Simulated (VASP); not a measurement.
## LuP (zincblende): one r²SCAN single-point calculation in two programs

```
CELL_PARAMETERS angstrom
0.00000 3.06875 3.06875
3.06875 0.00000 3.06875
3.06875 3.06875 0.00000
ATOMIC_POSITIONS crystal
Lu 0.00000 0.00000 0.00000
P 0.25000 0.25000 0.25000
```

Each program uses its own PAW datasets. VASP's cell holds 14 valence electrons and the unnamed code's 30. The unnamed code's stress includes a Pulay correction; VASP's doesn't.

Cutoffs: 520 eV in VASP, 500 eV in the unnamed code. k meshes: 8×8×8 and 8×8×8.

|  | VASP | unnamed code |
| --- | --- | --- |
| gap between bands v and c | 2.01 eV | 1.98 eV |
| least direct gap | 2.01 eV | 1.98 eV |
| pressure | -0.3 GPa | 0.0 GPa |

Band v is the last that the valence electrons fill when counted band by band, and c is the next. Levels in eV from the top of v, the unnamed code:

| point | v−1 | v | c | c+1 |
| --- | --- | --- | --- | --- |
| Γ | -0.71 | -0.71 | 3.68 | 4.28 |
| X | 0.00 | 0.00 | 1.98 | 3.80 |
| K | -0.84 | -0.10 | 2.29 | 4.20 |
| L | -0.41 | -0.41 | 4.14 | 4.71 |
| W | -1.38 | -0.09 | 2.16 | 4.03 |

VASP:

| point | v−1 | v | c | c+1 |
| --- | --- | --- | --- | --- |
| Γ | -0.70 | -0.70 | 3.66 | 4.33 |
| X | 0.00 | 0.00 | 2.01 | 3.82 |
| K | -0.85 | -0.09 | 2.32 | 4.24 |
| L | -0.40 | -0.40 | 4.16 | 4.75 |
| W | -1.34 | -0.09 | 2.19 | 4.07 |

Cost: the r2SCAN single point behind this (2 atoms in its input) took 70 s of wall time on one MPI rank of Intel Xeon Platinum 8488C. Command: `mpirun -np 1 vasp_std`. The host was shared with other jobs, which can slow a run.
